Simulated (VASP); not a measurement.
All values below come from LDA (Ceperley-Alder, Perdew-Zunger), VASP's LDA PAW potentials (set 64) (plane waves; VASP).

A VASP calculation is set up with these files.

**KPOINTS**
```
Regular mesh
0
G
 7 7 7
0 0 0
```

INCAR:
```
LMAXMIX = 4
LWAVE = .FALSE.
ALGO = Normal   # blocked Davidson
PREC = Accurate
EDIFF = 1E-8   # SCF stop (eV)
IBRION = 8   # DFPT with symmetry
LASPH = .TRUE.
NELM = 100   # most electronic steps
LREAL = .FALSE.   # projection in real space or not
SIGMA = 0.01   # width (eV)
NSW = 1   # most ionic steps
LEPSILON = .TRUE.
ISMEAR = 0
LCHARG = .FALSE.
SYSTEM = BaTiO3
ENCUT = 520
```

POSCAR:
```
BaTiO3
1
    3.9514605001     0.0000000000     0.0000000000
   -0.0000000000     3.9514605001     0.0000000000
   -0.0000000000    -0.0000000000     3.9514605001
Ba Ti O
1 1 3
Direct
  0.5000000000   0.5000000000   0.5000000000
  0.0000000000   0.0000000000   0.0000000000
  0.5000000000   0.0000000000   0.0000000000
  0.0000000000   0.5000000000   0.0000000000
  0.0000000000   0.0000000000   0.5000000000
```

POTCAR, in this order: Ba_sv Ti_sv O (LDA.64 set). Program: vasp_std.

The run wrote:

**OSZICAR**
```
...
RMM:  22    -0.196997864172E+00   -0.59582E-08   -0.12890E-07  4042   0.173E-04    0.527E-06
RMM:  23    -0.196997869367E+00   -0.51950E-08   -0.10423E-07  3463   0.160E-04    0.692E-06
RMM:  24    -0.196997868325E+00    0.10413E-08   -0.15763E-07  2911   0.150E-04    0.721E-06
RMM:  25    -0.196997909717E+00   -0.41391E-07   -0.15454E-07  4146   0.147E-04    0.196E-06
RMM:  26    -0.196997922582E+00   -0.12866E-07   -0.16666E-07  3479   0.136E-04    0.398E-06
RMM:  27    -0.196997926182E+00   -0.35998E-08   -0.15801E-07  2972   0.130E-04    0.396E-06
RMM:  28    -0.196997925545E+00    0.63726E-09   -0.15320E-07  1878   0.125E-04    0.337E-06
RMM:  29    -0.196997916491E+00    0.90544E-08   -0.15494E-07  2400   0.122E-04    0.192E-06
RMM:  30    -0.196997914233E+00    0.22578E-08   -0.16617E-07  1908   0.119E-04    0.178E-06
RMM:  31    -0.196997910058E+00    0.41744E-08   -0.16364E-07  1846   0.117E-04    0.272E-06
RMM:  32    -0.196997909867E+00    0.19181E-09   -0.17478E-07  1365   0.115E-04    0.282E-06
RMM:  33    -0.196997901811E+00    0.80554E-08   -0.16907E-07  2574   0.114E-04    0.482E-06
RMM:  34    -0.196997901442E+00    0.36909E-09   -0.18502E-07  1379   0.111E-04    0.511E-06
RMM:  35    -0.196997896214E+00    0.52276E-08   -0.17830E-07  1847   0.110E-04    0.651E-06
RMM:  36    -0.196997900950E+00   -0.47353E-08   -0.19216E-07  1489   0.109E-04    0.575E-06
 Linear response progress:
  Degree of freedom:   2/  4
       N       E                     dE             d eps       ncg     rms          rms(c)
RMM:   1    -0.784554296617E+00   -0.78455E+00    0.66374E+00  2074   0.931E+01
RMM:   2    -0.755781702171E+00    0.28773E-01   -0.17347E-01  3169   0.284E+00    0.262E-01
RMM:   3    -0.752957118254E+00    0.28246E-02   -0.31130E-02  3820   0.755E-01    0.126E-01
RMM:   4    -0.753005257802E+00   -0.48140E-04   -0.12159E-02  4055   0.351E-01    0.297E-02
RMM:   5    -0.753661479519E+00   -0.65622E-03   -0.13378E-03  4360   0.134E-01    0.151E-02
RMM:   6    -0.754147687948E+00   -0.48621E-03   -0.17232E-04  4203   0.528E-02    0.538E-03
RMM:   7    -0.754344512377E+00   -0.19682E-03   -0.67467E-05  4223   0.292E-02    0.157E-03
RMM:   8    -0.754358912831E+00   -0.14400E-04   -0.52535E-05  4327   0.170E-02    0.697E-04
RMM:   9    -0.754363486375E+00   -0.45735E-05   -0.33623E-05  4453   0.105E-02    0.470E-04
RMM:  10    -0.754363264541E+00    0.22183E-06   -0.22783E-05  4407   0.708E-03    0.241E-04
RMM:  11    -0.754362401779E+00    0.86276E-06   -0.19441E-05  4469   0.510E-03    0.807E-05
RMM:  12    -0.754361283561E+00    0.11182E-05   -0.15019E-05  4673   0.395E-03    0.781E-05
RMM:  13    -0.754361834179E+00   -0.55062E-06   -0.12079E-05  4261   0.325E-03    0.427E-05
RMM:  14    -0.754362944711E+00   -0.11105E-05   -0.10148E-05  3981   0.283E-03    0.750E-05
RMM:  15    -0.754362137780E+00    0.80693E-06   -0.91387E-06  4026   0.247E-03    0.659E-05
RMM:  16    -0.754362126746E+00    0.11034E-07   -0.75515E-06  4335   0.213E-03    0.625E-05
RMM:  17    -0.754362222226E+00   -0.95480E-07   -0.72191E-06  4613   0.189E-03    0.926E-05
RMM:  18    -0.754362345613E+00   -0.12339E-06   -0.65947E-06  4475   0.171E-03    0.107E-04
RMM:  19    -0.754362438033E+00   -0.92419E-07   -0.65629E-06  4420   0.156E-03    0.125E-04
RMM:  20    -0.754362571525E+00   -0.13349E-06   -0.62324E-06  4032   0.146E-03    0.149E-04
RMM:  21    -0.754362782097E+00   -0.21057E-06   -0.66462E-06  4376   0.135E-03    0.166E-04
RMM:  22    -0.754363083739E+00   -0.30164E-06   -0.69063E-06  3876   0.125E-03    0.174E-04
RMM:  23    -0.754363200734E+00   -0.11699E-06   -0.65563E-06  4188   0.117E-03    0.192E-04
RMM:  24    -0.754363198461E+00    0.22735E-08   -0.63481E-06  4102   0.111E-03    0.189E-04
 Linear response progress:
  Degree of freedom:   3/  4
       N       E                     dE             d eps       ncg     rms          rms(c)
RMM:   1    -0.376149957438E+00   -0.37615E+00    0.21511E-01  4034   0.348E+00
RMM:   2    -0.364351507622E+00    0.11798E-01   -0.22669E-02  3456   0.841E-01    0.170E-01
RMM:   3    -0.366650089928E+00   -0.22986E-02   -0.74227E-03  3563   0.355E-01    0.900E-02
RMM:   4    -0.368473056053E+00   -0.18230E-02   -0.25406E-03  3672   0.224E-01    0.284E-02
RMM:   5    -0.368779823071E+00   -0.30677E-03   -0.46636E-04  4209   0.845E-02    0.830E-03
RMM:   6    -0.368793043301E+00   -0.13220E-04   -0.11014E-04  4330   0.373E-02    0.533E-03
RMM:   7    -0.368780217743E+00    0.12826E-04   -0.24796E-05  4130   0.177E-02    0.198E-03
RMM:   8    -0.368759502906E+00    0.20715E-04   -0.35828E-05  4016   0.955E-03    0.419E-04
RMM:   9    -0.368761926528E+00   -0.24236E-05   -0.38044E-05  4499   0.476E-03    0.445E-04
RMM:  10    -0.368761046073E+00    0.88045E-06   -0.20159E-05  4175   0.258E-03    0.119E-04
RMM:  11    -0.368759700705E+00    0.13454E-05   -0.17329E-05  4380   0.139E-03    0.386E-05
RMM:  12    -0.368759832194E+00   -0.13149E-06   -0.85911E-06  4519   0.745E-04    0.547E-05
RMM:  13    -0.368759793894E+00    0.38301E-07   -0.57172E-06  4575   0.407E-04    0.301E-05
RMM:  14    -0.368759662800E+00    0.13109E-06   -0.31445E-06  4451   0.228E-04    0.191E-05
RMM:  15    -0.368759645970E+00    0.16830E-07   -0.20398E-06  4369   0.134E-04    0.337E-06
RMM:  16    -0.368759630992E+00    0.14978E-07   -0.12408E-06  4663   0.776E-05    0.768E-06
RMM:  17    -0.368759613208E+00    0.17785E-07   -0.70209E-07  4091   0.518E-05    0.420E-06
RMM:  18    -0.368759626312E+00   -0.13104E-07   -0.52641E-07  4406   0.311E-05    0.105E-06
RMM:  19    -0.368759624598E+00    0.17133E-08   -0.25784E-07  4024   0.196E-05    0.740E-07
RMM:  20    -0.368759618939E+00    0.56597E-08   -0.20756E-07  3893   0.132E-05    0.114E-06
RMM:  21    -0.368759621282E+00   -0.23434E-08   -0.12304E-07  3451   0.949E-06    0.121E-07
RMM:  22    -0.368759621702E+00   -0.41976E-09   -0.76212E-08  2768   0.692E-06    0.203E-07
 Linear response progress:
  Degree of freedom:   4/  4
       N       E                     dE             d eps       ncg     rms          rms(c)
RMM:   1    -0.367958469761E+00   -0.36796E+00    0.20082E-01  6101   0.299E+00
RMM:   2    -0.360108741273E+00    0.78497E-02   -0.20862E-02  5638   0.554E-01    0.109E-01
RMM:   3    -0.361610841327E+00   -0.15021E-02   -0.34478E-03  5855   0.215E-01    0.535E-02
RMM:   4    -0.363051788631E+00   -0.14409E-02   -0.10117E-03  5686   0.135E-01    0.157E-02
RMM:   5    -0.363171551486E+00   -0.11976E-03   -0.31895E-04  6694   0.535E-02    0.522E-03
RMM:   6    -0.363192502532E+00   -0.20951E-04   -0.11568E-04  6988   0.273E-02    0.234E-03
RMM:   7    -0.363185397257E+00    0.71053E-05   -0.63713E-05  6956   0.168E-02    0.149E-03
RMM:   8    -0.363185579410E+00   -0.18215E-06   -0.17981E-05  6773   0.111E-02    0.513E-04
RMM:   9    -0.363188760206E+00   -0.31808E-05   -0.30136E-05  7295   0.740E-03    0.319E-04
RMM:  10    -0.363191287808E+00   -0.25276E-05   -0.27763E-05  6983   0.519E-03    0.121E-04
RMM:  11    -0.363192621622E+00   -0.13338E-05   -0.33290E-06  7318   0.364E-03    0.105E-04
RMM:  12    -0.363194269996E+00   -0.16484E-05   -0.63610E-06  6654   0.271E-03    0.522E-05
RMM:  13    -0.363193662823E+00    0.60717E-06   -0.19515E-06  6705   0.200E-03    0.666E-05
RMM:  14    -0.363194006522E+00   -0.34370E-06   -0.34435E-06  7155   0.152E-03    0.743E-05
RMM:  15    -0.363193694282E+00    0.31224E-06    0.74510E-07  6342   0.120E-03    0.206E-04
RMM:  16    -0.363194188805E+00   -0.49452E-06   -0.33631E-07  6333   0.971E-04    0.120E-04
RMM:  17    -0.363194351058E+00   -0.16225E-06    0.14297E-07  7001   0.745E-04    0.110E-04
RMM:  18    -0.363194364608E+00   -0.13550E-07   -0.13645E-06  7360   0.601E-04    0.126E-04
RMM:  19    -0.363194414470E+00   -0.49862E-07   -0.14058E-06  6918   0.498E-04    0.131E-04
 Linear response finished
```

File OUTCAR:
```
------------------------ aborting loop because EDIFF is reached ----------------------------------------

 HEAD OF MICROSCOPIC STATIC DIELECTRIC TENSOR (INDEPENDENT PARTICLE, excluding Hartree and local field effects)
 ------------------------------------------------------
           7.053096    -0.000000     0.000000
          -0.000000     7.053096     0.000000
          -0.000000    -0.000000     7.053096
 ------------------------------------------------------

 MACROSCOPIC STATIC DIELECTRIC TENSOR (including local field effects in DFT)
 ------------------------------------------------------
           6.813017    -0.000000     0.000000
           0.000000     6.813017     0.000000
          -0.000000    -0.000000     6.813017
 ------------------------------------------------------

 PIEZOELECTRIC TENSOR (including local field effects)  for field in x, y, z        (e  Angst)
          XX          YY          ZZ          XY          YZ          ZX
  --------------------------------------------------------------------------------
  x     0.00000     0.00000     0.00000     0.00000     0.00000     0.00000
  y     0.00000     0.00000     0.00000     0.00000     0.00000     0.00000
  z     0.00000     0.00000     0.00000     0.00000     0.00000     0.00000

 PIEZOELECTRIC TENSOR (including local field effects)  for field in x, y, z        (C/m^2)
          XX          YY          ZZ          XY          YZ          ZX
  --------------------------------------------------------------------------------
  x     0.00000     0.00000     0.00000     0.00000     0.00000     0.00000
  y     0.00000     0.00000     0.00000     0.00000     0.00000     0.00000
  z     0.00000     0.00000     0.00000     0.00000     0.00000     0.00000

 BORN EFFECTIVE CHARGES (including local field effects) (in |e|, cummulative output)
 ---------------------------------------------------------------------------------
 ion    1
    1     2.75809    -0.00000    -0.00000
    2    -0.00000     2.75809    -0.00000
    3    -0.00000    -0.00000     2.75809
 ion    2
    1     7.42045     0.00000     0.00000
    2     0.00000     7.42045    -0.00000
    3    -0.00000    -0.00000     7.42045
 ion    3
    1    -5.84003     0.00000     0.00000
    2     0.00000    -2.16926    -0.00000
    3    -0.00000     0.00000    -2.16926
 ion    4
    1    -2.16926     0.00000    -0.00000
    2     0.00000    -5.84003     0.00000
    3     0.00000    -0.00000    -2.16926
 ion    5
    1    -2.16926    -0.00000     0.00000
    2     0.00000    -2.16926     0.00000
    3     0.00000     0.00000    -5.84003

   1 f  =   14.314986 THz    89.943711 2PiTHz  477.496545 cm-1    59.202000 meV
             X         Y         Z           dx          dy          dz
      1.975730  1.975730  1.975730    -0.000000    0.000000   -0.006106
      0.000000  0.000000  0.000000     0.000000   -0.000000    0.143851
      1.975730  0.000000  0.000000     0.000000    0.000000   -0.477773
      0.000000  1.975730  0.000000    -0.000000   -0.000000   -0.477773
      0.000000  0.000000  1.975730    -0.000000    0.000000    0.723005

   2 f  =   14.314986 THz    89.943711 2PiTHz  477.496545 cm-1    59.202000 meV
             X         Y         Z           dx          dy          dz
      1.975730  1.975730  1.975730     0.002771   -0.005441   -0.000000
      0.000000  0.000000  0.000000    -0.065285    0.128184    0.000000
      1.975730  0.000000  0.000000    -0.328124   -0.425737    0.000000
      0.000000  1.975730  0.000000     0.216830    0.644260   -0.000000
      0.000000  0.000000  1.975730     0.216830   -0.425737    0.000000

   3 f  =   14.314986 THz    89.943711 2PiTHz  477.496545 cm-1    59.202000 meV
             X         Y         Z           dx          dy          dz
      1.975730  1.975730  1.975730     0.005441    0.002771   -0.000000
      0.000000  0.000000  0.000000    -0.128184   -0.065285    0.000000
      1.975730  0.000000  0.000000    -0.644260    0.216830    0.000000
      0.000000  1.975730  0.000000     0.425737   -0.328124    0.000000
      0.000000  0.000000  1.975730     0.425737    0.216830   -0.000000

   4 f  =    8.711521 THz    54.736103 2PiTHz  290.585076 cm-1    36.027941 meV
             X         Y         Z           dx          dy          dz
      1.975730  1.975730  1.975730     0.000000    0.000000   -0.000000
      0.000000  0.000000  0.000000    -0.000000   -0.000000    0.000000
      1.975730  0.000000  0.000000    -0.000000    0.516205   -0.311491
      0.000000  1.975730  0.000000    -0.369467   -0.000000    0.311491
      0.000000  0.000000  1.975730     0.369467   -0.516205    0.000000

   5 f  =    8.711521 THz    54.736103 2PiTHz  290.585076 cm-1    36.027941 meV
             X         Y         Z           dx          dy          dz
      1.975730  1.975730  1.975730    -0.000000   -0.000000    0.000000
      0.000000  0.000000  0.000000     0.000000    0.000000    0.000000
      1.975730  0.000000  0.000000    -0.000000    0.270758    0.634215
      0.000000  1.975730  0.000000    -0.156402    0.000000   -0.634215
      0.000000  0.000000  1.975730     0.156402   -0.270758    0.000000

   6 f  =    8.711521 THz    54.736103 2PiTHz  290.585076 cm-1    36.027941 meV
             X         Y         Z           dx          dy          dz
      1.975730  1.975730  1.975730    -0.000000   -0.000000   -0.000000
      0.000000  0.000000  0.000000     0.000000    0.000000    0.000000
      1.975730  0.000000  0.000000    -0.000000   -0.400278    0.027295
      0.000000  1.975730  0.000000    -0.582265    0.000000   -0.027295
      0.000000  0.000000  1.975730     0.582265    0.400278    0.000000

   7 f  =    5.568994 THz    34.991023 2PiTHz  185.761652 cm-1    23.031499 meV
             X         Y         Z           dx          dy          dz
      1.975730  1.975730  1.975730     0.058423    0.001864    0.639200
      0.000000  0.000000  0.000000    -0.050496   -0.001611   -0.552480
      1.975730  0.000000  0.000000    -0.026849   -0.000903   -0.309521
      0.000000  1.975730  0.000000    -0.028290   -0.000857   -0.309521
      0.000000  0.000000  1.975730    -0.028290   -0.000903   -0.293752

   8 f  =    5.568994 THz    34.991023 2PiTHz  185.761652 cm-1    23.031499 meV
...
```
(Selected blocks of OUTCAR.)

The dielectric response may not be converged in the k-mesh; for small gaps it tends to come out too large.

The structure comes from a computed database's BaTiO3 entry (Pm-3m); how it stands against other phases isn't given here. It was relaxed first and stayed cubic, which is a saddle point here: three modes at Γ, past the end of the blocks shown, are imaginary (155i cm⁻¹). They are the ferroelectric instability of cubic BaTiO3.
